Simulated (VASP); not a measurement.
OSZICAR of a VASP run on Li2S (antifluorite):

**OSZICAR**
```
       N       E                     dE             d eps       ncg     rms          rms(c)
DAV:   1     0.392089757462E+02    0.39209E+02   -0.55370E+03   400   0.117E+03
DAV:   2    -0.508057967780E+01   -0.44290E+02   -0.43062E+02   466   0.193E+02
DAV:   3    -0.115153520990E+02   -0.64348E+01   -0.64166E+01   748   0.579E+01
DAV:   4    -0.117324215906E+02   -0.21707E+00   -0.21696E+00   560   0.138E+01
DAV:   5    -0.117389743656E+02   -0.65528E-02   -0.65521E-02   636   0.192E+00    0.453E+00
DAV:   6    -0.114399538411E+02    0.29902E+00   -0.68213E-01   428   0.384E+00    0.350E+00
DAV:   7    -0.114350067081E+02    0.49471E-02   -0.21162E-01   556   0.245E+00    0.201E+00
DAV:   8    -0.114547151444E+02   -0.19708E-01   -0.48317E-02   500   0.147E+00    0.595E-01
DAV:   9    -0.114540761847E+02    0.63896E-03   -0.19376E-03   516   0.270E-01    0.265E-01
DAV:  10    -0.114556145710E+02   -0.15384E-02   -0.45160E-03   426   0.392E-01    0.191E-01
DAV:  11    -0.114555911915E+02    0.23380E-04   -0.17425E-04   584   0.884E-02    0.659E-02
DAV:  12    -0.114556125585E+02   -0.21367E-04   -0.52895E-05   452   0.433E-02    0.533E-03
DAV:  13    -0.114556152046E+02   -0.26462E-05   -0.58513E-06   536   0.151E-02    0.114E-02
DAV:  14    -0.114556154320E+02   -0.22736E-06   -0.40340E-07   524   0.504E-03    0.504E-04
DAV:  15    -0.114556155736E+02   -0.14161E-06   -0.70067E-08   446   0.192E-03    0.335E-04
DAV:  16    -0.114556156471E+02   -0.73533E-07   -0.13501E-08   384   0.839E-04
   1 F= -.11455616E+02 E0= -.11455616E+02  d E =-.526077E-19
```

Q: Which electronic solver shows in the log?

A: It is blocked Davidson (ALGO = Normal, or the opening steps of other solvers). The INCAR had ALGO = Normal.

Q: Can the final energy be trusted as converged?

A: The calculation finished and met its thresholds. It stopped with EDIFF = 1E-7, NELM = 100 (RPBE GGA, plane waves, VASP's PBE PAW potentials (set 64)).

The compound is Li2S in the antifluorite structure. It was relaxed first.
